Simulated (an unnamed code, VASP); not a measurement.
## NbTe2: VASP beside the unnamed code

```
Nb Te
1.0
     3.59420    0.00000    0.00000
    -1.79710    3.11267    0.00000
     0.00000    0.00000   32.00000
Nb Te
1 2
Direct
  0.00000 0.00000 0.50000
  0.33333 0.66667 0.55864
  0.66667 0.33333 0.44136
```

The cell was built by a generator and needn't be a form met in nature.

Alike in both runs: functional PBE; dispersion D3(BJ); k mesh 15 × 15 × 1; occupations gaussian, width 0.1 eV; no spin polarisation.

The unnamed code relaxed the structure, and its values are those at the end. VASP's run is a single point on that final structure, the one shown.

```csv
,VASP,unnamed code
version,VASP 6.6.1,unnamed code
potentials or method,"VASP PAW PBE potentials, release 64 (Nb_sv, Te)","scalar-relativistic, plane waves, PAW"
plane-wave cutoff (eV),520,420
valence electrons in the cell,25,45
```

|  | VASP | unnamed code | unnamed code less VASP |
| --- | --- | --- | --- |
| gap on the k mesh at the Fermi level (eV) | none | none | - |
| rms of the force components (eV/Å) | 0.004 | 0.000 | -0.0033 |
| work function, face that differs most (eV) | 4.57 | 4.57 | +0.001 |

A gap of «none» marks a metal or a gap that the smearing closes. The two sets of potentials don't hold the same shells in valence.

The runs have no spin-orbit coupling, so splittings on Te are missing.
